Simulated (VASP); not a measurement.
The cell holds one HfC (rock salt) (110) slab, with vacuum along c, ions free to move until forces fall under 0.03 eV/Å, no reconstruction beyond this cell, dipole correction on.

```yaml
crystal:
  lattice:
    - [3.28612, 0.00000, 0.00000]
    - [0.00000, 4.64728, 0.00000]
    - [0.00000, 0.00000, 31.45414]
  atoms:
    - { symbol: Hf, position: [0.00000, 0.00000, 0.26960] }
    - { symbol: Hf, position: [0.50000, 0.50000, 0.31631] }
    - { symbol: Hf, position: [0.00000, 0.00000, 0.37111] }
    - { symbol: Hf, position: [0.50000, 0.50000, 0.42175] }
    - { symbol: Hf, position: [0.00000, 0.00000, 0.47427] }
    - { symbol: Hf, position: [0.50000, 0.50000, 0.52573] }
    - { symbol: Hf, position: [0.00000, 0.00000, 0.57825] }
    - { symbol: Hf, position: [0.50000, 0.50000, 0.62889] }
    - { symbol: Hf, position: [0.00000, 0.00000, 0.68369] }
    - { symbol: Hf, position: [0.50000, 0.50000, 0.73040] }
    - { symbol: C, position: [0.50000, 0.00000, 0.31490] }
    - { symbol: C, position: [0.00000, 0.50000, 0.26688] }
    - { symbol: C, position: [0.50000, 0.00000, 0.42105] }
    - { symbol: C, position: [0.00000, 0.50000, 0.36941] }
    - { symbol: C, position: [0.50000, 0.00000, 0.52600] }
    - { symbol: C, position: [0.00000, 0.50000, 0.47400] }
    - { symbol: C, position: [0.50000, 0.00000, 0.63059] }
    - { symbol: C, position: [0.00000, 0.50000, 0.57895] }
    - { symbol: C, position: [0.50000, 0.00000, 0.73312] }
    - { symbol: C, position: [0.00000, 0.50000, 0.68510] }
```

All values below come from PBE GGA, VASP's PBE PAW potentials (set 64) (plane waves; VASP 6.6.1). Settings: 450 eV cut-off, 8×6×1 Γ-centred mesh, first-order Methfessel-Paxton smearing of 0.10 eV, potentials Hf_pv C.

Slab and bulk use different k-meshes, so the surface energy is good to a few per cent at best. Unless said otherwise, spin-orbit coupling is left out, though it shifts the bands of the heavy elements here.

**Question.** Predict its surface energy, work function, band gap (on the k-mesh).

**Answer.** 
```json
{
 "surface_energy": "3.58 J/m²",
 "work_function": "3.61 eV",
 "band gap (on the k-mesh)": "none (metal, semimetal or under 0.01 eV)"
}
```

The cell is a thin slab with vacuum, built from HfC (rock salt): (110) face.
